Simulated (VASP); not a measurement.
Method: optB86b-vdW, VASP's PBE PAW potentials (set 64) (plane waves; VASP).

A VASP calculation is set up with these files.

**KPOINTS**
```
Automatic
0
Gamma
  7 7 7
```

POSCAR:
```
KBr
4.739280
  0.0000000000   0.7071068281   0.7071068281
  0.7071068281   0.0000000000   0.7071068281
  0.7071068281   0.7071068281   0.0000000000
K Br
1 1
Cartesian
  0.0000000000   0.0000000000   0.0000000000
  0.7071068281   0.7071068281   0.7071068281
```

INCAR:
```
AGGAC = 0.0
ALGO = Normal
EDIFF = 1E-7
ENCUT = 520
GGA = MK
ISIF = 2
ISMEAR = 0
LASPH = .TRUE.
LCHARG = .FALSE.
LMAXMIX = 4
LREAL = .FALSE.
LUSE_VDW = .TRUE.
LWAVE = .FALSE.
NELM = 100
PARAM1 = 0.1234
PARAM2 = 1.0
PREC = Accurate
SIGMA = 0.05
SYSTEM = KBr
```

POTCAR, in this order: K_sv Br (PBE.64 set). Program: vasp_std.

The resulting files:

### OUTCAR
```
 ion  position               nearest neighbor table
   1  0.000  0.000  0.000-
   2  0.500  0.500  0.500-
  LATTYP: Found a face centered cubic cell.
 ALAT       =     6.7023544968
 Subroutine PRICEL returns:
 Original cell was already a primitive cell.
 Subroutine GETGRP returns: Found 48 space group operations
The static configuration has the point symmetry O_h .
The dynamic configuration has the point symmetry O_h .
 Subroutine INISYM returns: Found 48 space group operations
 Subroutine IBZKPT returns following result:
 Found     20 irreducible k-points:

 Following reciprocal coordinates:
            Coordinates               Weight
  0.000000  0.000000  0.000000      1.000000
  0.142857  0.000000  0.000000      8.000000
  0.285714  0.000000  0.000000      8.000000
  0.428571  0.000000  0.000000      8.000000
  0.142857  0.142857  0.000000      6.000000
  0.285714  0.142857  0.000000     24.000000
  0.428571  0.142857  0.000000     24.000000
 -0.428571  0.142857  0.000000     24.000000
 -0.285714  0.142857  0.000000     24.000000
 -0.142857  0.142857  0.000000     12.000000
  0.285714  0.285714  0.000000      6.000000
  0.428571  0.285714  0.000000     24.000000
 -0.428571  0.285714  0.000000     24.000000
 -0.285714  0.285714  0.000000     12.000000
  0.428571  0.428571  0.000000      6.000000
 -0.428571  0.428571  0.000000     12.000000
  0.428571  0.285714  0.142857     24.000000
 -0.428571  0.285714  0.142857     48.000000
 -0.428571  0.428571  0.142857     24.000000
 -0.285714  0.428571  0.142857     24.000000
   k-points           NKPTS =     20   k-points in BZ     NKDIM =     20   number of bands    NBANDS=     12
   number of dos      NEDOS =    301   number of ions     NIONS =      2
   total plane-waves  NPLWV =  46656
   dimension x,y,z NGX =    36 NGY =   36 NGZ =   36
   dimension x,y,z NGXF=    72 NGYF=   72 NGZF=   72
   ions per type =               1   1
   PREC   = accura    normal or accurate (medium, high low for compatibility)
   ISTART =      0    job   : 0-new  1-cont  2-samecut
   ICHARG =      2    charge: 1-file 2-atom 10-const
   ISPIN  =      1    spin polarized calculation?
   LNONCOLLINEAR =      F non collinear calculations
   LSORBIT =      F    spin-orbit coupling
   INIWAV =      1    electr: 0-lowe 1-rand  2-diag
   ENCUT  =  520.0 eV  38.22 Ry    6.18 a.u.   8.81  8.81  8.81*2*pi/ulx,y,z
   NELM   =    100;   NELMIN=  2; NELMDL= -5     # of ELM steps
   EDIFF  = 0.1E-06   stopping-criterion for ELM
   LREAL  =      F    real-space projection
   NLSPLINE    = F    spline interpolate recip. space projectors
   LMAXMIX     =    4 max onsite mixed and CHGCAR
   VOSKOWN=      0    Vosko Wilk Nusair interpolation
   EDIFFG = 0.1E-05   stopping-criterion for IOM
   NSW    =      0    number of steps for IOM
   NBLOCK =      1;   KBLOCK =      1    inner block; outer block
   IBRION =     -1    ionic relax: 0-MD 1-quasi-New 2-CG
   NFREE  =      0    steps in history (QN), initial steepest desc. (CG)
   ISIF   =      2    stress and relaxation
   ISYM   =      2    0-nonsym 1-usesym 2-fastsym
   TEIN   =    0.0    initial temperature
   TEBEG  =    0.0;   TEEND  =   0.0 temperature during run
   SMASS  =  -3.00    Nose mass-parameter (am)
   PSTRESS=    0.0 pullay stress
   NELECT =      16.0000    total number of electrons
   EFERMI =   0.00;   METHOD = LEGACY
   ISMEAR =     0;   SIGMA  =   0.05  broadening in eV -4-tet -1-fermi 0-gaus
   IALGO  =     38    algorithm
   LDIAG  =      T    sub-space diagonalisation (order eigenvalues)
   IMIX   =      4    mixing-type and parameters
     AMIX     =   0.40;   BMIX     =  1.00
     AMIX_MAG =   1.60;   BMIX_MAG =  1.00
...
```

OSZICAR:
```
       N       E                     dE             d eps       ncg     rms          rms(c)
DAV:   1     0.104526938988E+03    0.10453E+03   -0.68232E+03   480   0.116E+03
DAV:   2     0.441969916496E+01   -0.10011E+03   -0.92582E+02   576   0.258E+02
DAV:   3    -0.230085564273E+01   -0.67206E+01   -0.66769E+01   616   0.624E+01
DAV:   4    -0.256989911198E+01   -0.26904E+00   -0.26877E+00   840   0.111E+01
DAV:   5    -0.257206560189E+01   -0.21665E-02   -0.21664E-02   628   0.855E-01    0.305E+00
DAV:   6    -0.239181275787E+01    0.18025E+00   -0.29982E-01   580   0.283E+00    0.222E+00
DAV:   7    -0.237836957213E+01    0.13443E-01   -0.13296E-01   608   0.213E+00    0.105E+00
DAV:   8    -0.238658930414E+01   -0.82197E-02   -0.16119E-02   632   0.109E+00    0.137E-01
DAV:   9    -0.238701991907E+01   -0.43061E-03   -0.67592E-04   640   0.184E-01    0.831E-02
DAV:  10    -0.238744120480E+01   -0.42129E-03   -0.45901E-04   552   0.177E-01    0.172E-02
DAV:  11    -0.238744397158E+01   -0.27668E-05   -0.13113E-05   708   0.245E-02    0.429E-03
DAV:  12    -0.238744605134E+01   -0.20798E-05   -0.19030E-06   592   0.121E-02    0.235E-03
DAV:  13    -0.238744634888E+01   -0.29753E-06   -0.37917E-07   608   0.436E-03    0.511E-04
DAV:  14    -0.238744637137E+01   -0.22499E-07   -0.87146E-08   560   0.237E-03
   1 F= -.23874464E+01 E0= -.23874464E+01  d E =-.457247E-15
```

**OUTCAR**
```
------------------------ aborting loop because EDIFF is reached ----------------------------------------
  FORCE on cell =-STRESS in cart. coord.  units (eV):
  Direction    XX          YY          ZZ          XY          YZ          ZX
  --------------------------------------------------------------------------------------
  Total       -0.4043859     -0.4043859     -0.4043859     -0.0000000      0.0000000     -0.0000000
  in kB       -8.6076449     -8.6076449     -8.6076449     -0.0000000      0.0000000     -0.0000000
  external PRESSURE =      -8.6076449 kB  Pullay stress =       0.0000000 kB
  volume of cell :       75.27
      direct lattice vectors                 reciprocal lattice vectors
     0.000000000  3.351177248  3.351177248    -0.149201299  0.149201299  0.149201299
     3.351177248  0.000000000  3.351177248     0.149201299 -0.149201299  0.149201299
     3.351177248  3.351177248  0.000000000     0.149201299  0.149201299 -0.149201299
  FREE ENERGIE OF THE ION-ELECTRON SYSTEM (eV)
  ---------------------------------------------------
  free  energy   TOTEN  =        -2.3874463714 eV

  energy  without entropy=       -2.3874463714  energy(sigma->0) =       -2.38744637
```
(Selected blocks of OUTCAR.)

OUTCAR:
```
 val. band max:       -1.9957186881   @ k =   0.0000   0.0000   0.0000

 cond. band min:       2.2475534521   @ k =   0.0000   0.0000   0.0000


 Fermi energy:        -1.7358434110

 k-point     1 :       0.0000    0.0000    0.0000
  band No.  band energies     occupation
      1     -29.7915      2.00000
      2     -14.2464      2.00000
      3     -13.3235      2.00000
      4     -13.3235      2.00000
      5     -13.3235      2.00000
      6      -1.9957      2.00000
      7      -1.9957      2.00000
      8      -1.9957      2.00000
      9       2.2476      0.00000
     10       5.5364      0.00000
     11       5.5364      0.00000
     12       5.5364      0.00000

 k-point     2 :       0.1429    0.0000    0.0000
  band No.  band energies     occupation
      1     -29.7907      2.00000
      2     -14.2818      2.00000
      3     -13.3244      2.00000
      4     -13.3244      2.00000
      5     -13.2767      2.00000
      6      -2.2603      2.00000
      7      -2.0558      2.00000
      8      -2.0558      2.00000
      9       2.7284      0.00000
     10       5.4094      0.00000
     11       5.7672      0.00000
     12       5.7672      0.00000

 k-point     3 :       0.2857    0.0000    0.0000
  band No.  band energies     occupation
      1     -29.7888      2.00000
      2     -14.3517      2.00000
      3     -13.3266      2.00000
      4     -13.3266      2.00000
      5     -13.1813      2.00000
      6      -2.7404      2.00000
      7      -2.1844      2.00000
      8      -2.1844      2.00000
      9       3.7107      0.00000
     10       5.4374      0.00000
     11       6.4007      0.00000
     12       6.4007      0.00000

 k-point     4 :       0.4286    0.0000    0.0000
  band No.  band energies     occupation
      1     -29.7873      2.00000
      2     -14.4005      2.00000
      3     -13.3283      2.00000
      4     -13.3283      2.00000
      5     -13.1115      2.00000
      6      -3.0577      2.00000
...
```

The compound is KBr in the rock salt structure. This cell is one point of a volume scan, at 1.06 of the reference volume.
